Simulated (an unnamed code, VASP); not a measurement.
# NbZn2 (Zn-Nb-Zn stack, (100) layers) in two plane-wave programs, part 2 of 2

Aim: how closely do two programs agree when they are given the same cell, functional and k mesh? Of the first pair: The structure shown is the end of the unnamed-code relaxation below.

VASP 6.6.1 and the unnamed code.

So far: Starting point; the unnamed code: relaxation, PBEsol; VASP: single point, PBEsol, relaxed cell, pair 1.

## 3. VASP: single point, PBEsol, relaxed cell, pair 1 (continued)

Level of this step: VASP Kohn-Sham DFT of a periodic cell, PBEsol, VASP PAW PBE potentials, recommended; plane waves and PAW (Zn, Nb_sv) (VASP).

Numbers of over 12 decimals in the logs are rounded to 6 here.

Parts of OUTCAR (step 3):

```text
 ion  position               nearest neighbor table
   1  0.000  0.000  0.176-   3 2.75   3 2.75   3 2.75   3 2.75
   2  0.000  0.000  0.296-   3 2.75   3 2.75   3 2.75   3 2.75
   3  0.500  0.500  0.236-   1 2.75   1 2.75   1 2.75   1 2.75   2 2.75   2 2.75   2 2.75   2 2.75

----------------------------------------------------------------------------------------

  volume of cell :     248.3676

  direct lattice vectors                    reciprocal lattice vectors
     2.780931074  0.000000000  0.000000000     0.359591796  0.000000000  0.000000000
     0.000000000  2.780931074  0.000000000     0.000000000  0.359591796  0.000000000
     0.000000000  0.000000000 32.115479171     0.000000000  0.000000000  0.031137633

 Following reciprocal coordinates:
            Coordinates               Weight
  0.000000  0.000000  0.000000      1.000000
  0.100000  0.000000  0.000000      4.000000
  0.200000  0.000000  0.000000      4.000000
  0.300000  0.000000  0.000000      4.000000
  0.400000  0.000000  0.000000      4.000000
  0.500000  0.000000  0.000000      2.000000
  0.100000  0.100000  0.000000      4.000000
  0.200000  0.100000  0.000000      8.000000
  0.300000  0.100000  0.000000      8.000000
  0.400000  0.100000  0.000000      8.000000
  0.500000  0.100000  0.000000      4.000000
  0.200000  0.200000  0.000000      4.000000
  0.300000  0.200000  0.000000      8.000000
  0.400000  0.200000  0.000000      8.000000
  0.500000  0.200000  0.000000      4.000000
  0.300000  0.300000  0.000000      4.000000
  0.400000  0.300000  0.000000      8.000000
  0.500000  0.300000  0.000000      4.000000
  0.400000  0.400000  0.000000      4.000000
  0.500000  0.400000  0.000000      4.000000
  0.500000  0.500000  0.000000      1.000000
   k-points           NKPTS =     21   k-points in BZ     NKDIM =     21   number of bands    NBANDS=     26
[...]
2     -32.9601      2.00000
      3     -32.5593      2.00000
      4     -32.2297      2.00000
      5      -9.2942      2.00000
      6      -9.2396      2.00000
      7      -9.1591      2.00000
      8      -9.1447      2.00000
      9      -9.0812      2.00000
     10      -9.0677      2.00000
     11      -8.9988      2.00000
     12      -8.9617      2.00000
     13      -8.8873      2.00000
     14      -8.8301      2.00000
     15      -5.9460      2.00000
     16      -5.8570      2.00000
     17      -3.2868      2.00000
     18      -2.8411      2.00000
     19      -1.9955      1.75553
     20      -0.8307      0.00000
     21      -0.3133      0.00000
     22       1.6139      0.00000
     23       1.8006      0.00000
     24       2.8457      0.00000
     25       4.6792      0.00000
     26       5.5102      0.00000

 k-point    15 :       0.5000    0.2000    0.0000
  band No.  band energies     occupation
      1     -56.2835      2.00000
      2     -33.0665      2.00000
      3     -32.5441      2.00000
      4     -32.2162      2.00000
      5      -9.3252      2.00000
      6      -9.2625      2.00000
      7      -9.1613      2.00000
      8      -9.1390      2.00000
      9      -9.1206      2.00000
     10      -9.0856      2.00000
     11      -9.0087      2.00000
     12      -8.9572      2.00000
     13      -8.8463      2.00000
     14      -8.8013      2.00000
     15      -5.5767      2.00000
     16      -4.8906      2.00000
     17      -3.8728      2.00000
     18      -3.0547      2.00000
     19      -1.7006      0.00264
     20      -1.6076      0.00002
     21       0.0854      0.00000
     22       0.9819      0.00000
     23       2.5103      0.00000
     24       2.8779      0.00000
     25       6.0025      0.00000
     26       6.0733      0.00000

 k-point    16 :       0.3000    0.3000    0.0000
  band No.  band energies     occupation
      1     -56.2900      2.00000
      2     -32.6418      2.00000
      3     -32.6082      2.00000
      4     -32.5520      2.00000
      5      -9.2499      2.00000
      6      -9.2055      2.00000
      7      -9.1523      2.00000
      8      -9.1120      2.00000
      9      -9.1008      2.00000
     10      -9.0814      2.00000
     11      -9.0734      2.00000
     12      -8.9250      2.00000
     13      -8.8537      2.00000
     14      -8.8514      2.00000
     15      -6.3377      2.00000
     16      -6.0782      2.00000
     17      -3.3538      2.00000
     18      -2.4655      2.00000
     19      -0.8557      0.00000
     20      -0.7964      0.00000
     21      -0.1022      0.00000
     22       1.0621      0.00000
     23       3.1915      0.00000
     24       3.7653      0.00000
     25       4.6733      0.00000
     26       4.9644      0.00000

 k-point    17 :       0.4000    0.3000    0.0000
  band No.  band energies     occupation
      1     -56.2537      2.00000
      2     -32.9058      2.00000
      3     -32.5840      2.00000
      4     -32.5137      2.00000
      5      -9.3213      2.00000
      6      -9.2783      2.00000
      7      -9.2130      2.00000
      8      -9.1810      2.00000
      9      -9.1758      2.00000
     10      -9.1197      2.00000
     11      -9.0412      2.00000
     12      -8.9071      2.00000
     13      -8.7181      2.00000
     14      -8.7165      2.00000
     15      -5.6558      2.00000
     16      -5.3531      2.00000
     17      -3.2521      2.00000
     18      -3.0398      2.00000
     19      -0.6662      0.00000
     20      -0.1234      0.00000
     21       0.0104      0.00000
     22       2.4413      0.00000
     23       2.5614      0.00000
     24       3.0088      0.00000
     25       4.8331      0.00000
     26       5.5861      0.00000

------------------------ aborting loop because EDIFF is reached ----------------------------------------

 vacuum level on the upper side and lower side of the slab       (xc-potential included)        -0.086        -0.087

  FORCE on cell =-STRESS in cart. coord.  units (eV):
  Direction    XX          YY          ZZ          XY          YZ          ZX
  --------------------------------------------------------------------------------------
  augment   100.72133   100.72133    98.17205     0.00000    -0.00000     0.00000
  -------------------------------------------------------------------------------------
  Total        0.0097487      0.0097487      0.0042785      0.0000000     -0.0000000      0.0000000
  in kB        0.0628873      0.0628873      0.0276000      0.0000000     -0.0000000      0.0000000
  external PRESSURE =       0.0511249 kB  Pullay stress =       0.0000000 kB

 VOLUME and BASIS-vectors are now :
 -----------------------------------------------------------------------------
  energy-cutoff  :      520.00
  volume of cell :      248.37
      direct lattice vectors                 reciprocal lattice vectors
     2.780931074  0.000000000  0.000000000     0.359591796  0.000000000  0.000000000
     0.000000000  2.780931074  0.000000000     0.000000000  0.359591796  0.000000000
     0.000000000  0.000000000 32.115479171     0.000000000  0.000000000  0.031137633

 POSITION                                       TOTAL-FORCE (eV/Angst)
 -----------------------------------------------------------------------------------
      0.00000      0.00000      5.65882         0.000000     -0.000000     -0.004194
      0.00000      0.00000      9.49892         0.000000     -0.000000      0.004194
      1.39047      1.39047      7.57887         0.000000      0.000000     -0.000000
 -----------------------------------------------------------------------------------
    total drift:                                0.000000     -0.000000      0.000271

  FREE ENERGIE OF THE ION-ELECTRON SYSTEM (eV)
  ---------------------------------------------------
  free  energy   TOTEN  =       -13.1151082128 eV

  energy  without entropy=      -13.1088419576  energy(sigma->0) =      -13.11197509

 vacuum level on the upper side and lower side of the slab         1.903         1.903

[... 4 further parts left out ...]
```

The run ends at a pressure of 0.01 GPa, with forces up to 0.0042 eV/Å.

## 4. Differences

Known differences besides the potentials themselves: the unnamed code cuts the interaction across the vacuum, VASP repeats the sheet with a dipole correction (LDIPOL); the cutoff is 420 eV in the unnamed code and 520 eV in VASP; the unnamed code makes its cores anew for this functional, VASP keeps those of its PBE data sets. Total energies have different zeros and are not compared.

The largest component of a force difference here is 7 meV/Å. Where the cell holds vacuum, a pressure given here is an average over it and none of the material.

## 5. The unnamed code: relaxation, PBEsol

The two programs are compared at the cell with which this relaxation starts, whose forces are those of its first step.

The structure compared here is the start of the unnamed-code relaxation; VASP solves that cell, so the two are compared at the walk's first step.

This is the run of step 2 again, met here at its other cell.

## 6. VASP: single point, PBEsol, start cell, pair 2

The same cell, functional, mesh and smearing now go to VASP, with its own data sets.

Input file INCAR:

```
SYSTEM = NbZn2
PREC     = Accurate       ! precision mode
ENCUT    = 520            ! plane-wave cutoff, eV
EDIFF    = 1E-6           ! SCF threshold, eV
ISMEAR   = 0              ! smearing method
SIGMA    = 0.1            ! smearing width, eV
LREAL    = .False.        ! projectors in reciprocal space
LASPH    = .True.         ! aspherical terms in the spheres
NELM     = 60             ! most SCF steps
ALGO     = Normal         ! electronic algorithm
ISIF     = 2              ! what is computed and relaxed
LWAVE    = .False.        ! write WAVECAR
LCHARG   = .True.         ! write CHGCAR
LDIPOL   = .True.       
IDIPOL   = 3            
DIPOL    = 0.5 0.5 0.236
GGA      = PS             ! functional
LELF     = .True.         ! ELF
LVHAR    = .True.       
LVACPOTAV= .True.       
NBANDS   = 26             ! bands
```

Input file POSCAR:

```
NbZn2
1.0
    2.8135322801      0.0000000000      0.0000000000
    0.0000000000      2.8135322801      0.0000000000
    0.0000000000      0.0000000000     32.1154791709
Zn Nb
2 1
Direct
    0.0000000000      0.0000000000      0.1774590159
    0.0000000000      0.0000000000      0.2945171275
    0.5000000000      0.5000000000      0.2359880717
```

Input file KPOINTS:

```
Automatic mesh
0
Gamma
  10 10 1
  0 0 0
```

The projector-augmented-wave data sets are Zn and Nb_sv (PBE family, release 64).

Command:

```console
mpirun -np 1 vasp_std > vasp.out
```

The program printed:

```text
[banner, memory and clock lines left out]
POSCAR found type information on POSCAR ZnNb
[...]
[... a notice as in an earlier step ...]

 LDA part: xc-table for (Slater+PW92), standard interpolation
 POSCAR, INCAR and KPOINTS ok, starting setup
[...]
entering main loop
N       E                     dE             d eps       ncg     rms          rms(c)
DAV:   1     0.273447442764E+03    0.27345E+03   -0.17093E+04  1220   0.123E+03
DAV:   2     0.125769688617E+02   -0.26087E+03   -0.25400E+03  1224   0.339E+02
DAV:   3    -0.131582324226E+02   -0.25735E+02   -0.24455E+02  1774   0.104E+02
DAV:   4    -0.146608068738E+02   -0.15026E+01   -0.14896E+01  1602   0.204E+01
[...]
DAV:  20    -0.131068075720E+02   -0.66539E-05   -0.13543E-07   860   0.146E-03    0.208E-04
DAV:  21    -0.131068086570E+02   -0.10849E-05   -0.22635E-08   882   0.745E-04    0.850E-05
DAV:  22    -0.131068090679E+02   -0.41095E-06   -0.62419E-09   804   0.452E-04
   1 F= -.13106809E+02 E0= -.13103340E+02  d E =-.693789E-02
```

Parts of OUTCAR (step 6):

```text
 POSITION                                       TOTAL-FORCE (eV/Angst)
 -----------------------------------------------------------------------------------
      0.00000      0.00000      5.69918         0.000000      0.000000     -0.084115
      0.00000      0.00000      9.45856        -0.000000     -0.000000      0.084115
      1.40677      1.40677      7.57887         0.000000      0.000000     -0.000000
 -----------------------------------------------------------------------------------
    total drift:                                0.000000     -0.000000     -0.000187

  FREE ENERGIE OF THE ION-ELECTRON SYSTEM (eV)
  ---------------------------------------------------
  free  energy   TOTEN  =       -13.1068090679 eV

  energy  without entropy=      -13.0998711801  energy(sigma->0) =      -13.10334012
```

The run ends at a pressure of -0.11 GPa, with forces up to 0.084 eV/Å.

## 7. Differences

Forces (eV/Å; atoms numbered as in POSCAR):

| atom | unnamed code x, y, z | VASP x, y, z |
| --- | --- | --- |
| Zn1 | 0.000, 0.000, -0.077 | 0.000, 0.000, -0.084 |
| Zn2 | 0.000, 0.000, 0.077 | 0.000, 0.000, 0.084 |
| Nb3 | 0.000, 0.000, 0.000 | 0.000, 0.000, 0.000 |

The forces differ by 3.5 meV/Å r.m.s., which is 8.9 % of the r.m.s. force of 0.040 eV/Å (both taken over all components). Where the cell holds vacuum, a pressure given here is an average over it and none of the material.

## 8. Results

| Item | Value |
| --- | --- |
| r.m.s. force difference (single point, PBEsol, relaxed cell, pair 1) | 3.2 meV/Å |
| r.m.s. force difference (single point, PBEsol, start cell, pair 2) | 3.5 meV/Å |

**Reading.** The r.m.s. force difference is 3.5 meV/Å (single point, PBEsol, start cell, pair 2), within the 12 meV/Å picked in this series as the mark of a large difference. Such differences can come from data sets, numerical settings and the points named under the comparisons, not from the functional's error against experiment.

[Lines on the potential files, build, host, timing and source positions are cut from VASP's logs without a mark.]

[Logs are printed without paths, hosts, clocks, repeated set-up lines and the standing remarks that a program may print on its own settings, such as how far it seeks lower states.]

[Hosts, paths, dates, database ids (printed as entryN), source tags and the programs' standing remarks are cut or masked in the printed files.]

[VASP runs that did not converge can be left out without a line of their own.]
